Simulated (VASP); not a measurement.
These are HSEsol screened hybrid, VASP's PBE PAW potentials (set 64) (plane waves; VASP) values and carry that method's errors.

Input for VASP

### KPOINTS
```
Regular mesh
0
gamma
6 6 6
```

**INCAR**
```
HFSCREEN=0.2
NELM=60
SYSTEM=HgTe
ISIF=2
LHFCALC=.TRUE.
LASPH=.TRUE.
AEXX=0.25
PREC=Accurate
ISYM=3
LMAXMIX=6   ! l cut-off of mixed one-centre charges
PRECFOCK=Fast
ISMEAR=0   ! Gaussian
GGA=PS
ALGO=Normal   ! blocked Davidson
LWAVE=.FALSE.
LREAL=.FALSE.
SIGMA=0.05   ! width (eV)
EDIFF=1E-6   ! SCF stop (eV)
ENCUT=520
LCHARG=.FALSE.
```

KPOINTS_OPT:
```
named points and PBE's band edges
8
Reciprocal
  0.000000   0.000000   0.000000 1 ! GAMMA
 -0.500000  -0.500000   0.000000 1 ! X
  0.000000   0.000000   0.500000 1 ! L
 -0.500000  -0.250000   0.250000 1 ! W
 -0.375000   0.000000   0.375000 1 ! K
 -0.375000  -0.375000   0.250000 1 ! U
 -0.464290  -0.232140   0.267860 1 ! near an edge
 -0.464290  -0.464290   0.000000 1 ! near an edge
```

### POSCAR
```
HgTe
4.7055510
  0.0000000000   0.7071067546   0.7071067546
  0.7071067546   0.0000000000   0.7071067546
  0.7071067546   0.7071067546   0.0000000000
Hg Te
1 1
Cart
  0.0000000000   0.0000000000   0.0000000000
  0.3535533773   0.3535533773   0.3535533773
```

POTCAR, in this order: Hg Te (PBE.64 set). Program: vasp_std. Read from the step before: WAVECAR.

Unless said otherwise, spin-orbit coupling is left out, though it shifts the bands of the heavy elements here.

Q: Predict the energy per atom (σ→0), pressure, band gap (over the mesh, the named points and PBE's band edges).

A: 
```
Item                                                                                               Result
---------------------------------------------------------------  ----------------------------------------
energy per atom (σ→0)                                                                      -2.611 eV/atom
band gap (over the mesh, the named points and PBE's band edges)  none (metal, semimetal or under 0.01 eV)
pressure                                                                                        -3.07 GPa
```

**OSZICAR**
```
...
DAV:   4    -0.522255049539E+01    0.21806E-03   -0.28379E-04   523   0.175E-01    0.220E+00
DAV:   5    -0.522247307880E+01    0.77417E-04   -0.49485E-05   466   0.633E-02    0.132E+00
DAV:   6    -0.522245433107E+01    0.18748E-04   -0.17476E-05   456   0.362E-02    0.787E-01
DAV:   7    -0.522244931367E+01    0.50174E-05   -0.32439E-06   461   0.183E-02    0.473E-01
DAV:   8    -0.522244804326E+01    0.12704E-05   -0.95748E-07   253   0.100E-02    0.283E-01
DAV:   9    -0.522244811018E+01   -0.66916E-07   -0.51888E-07   243   0.672E-03
   1 F= -.52224481E+01 E0= -.52222696E+01  d E =-.357089E-03
       N       E                     dE             ncg
```

The compound is HgTe in the zinc blende structure. It was relaxed first with PBE, which changed the volume by +9 %. The cell was not relaxed with HSEsol, so a pressure remains.
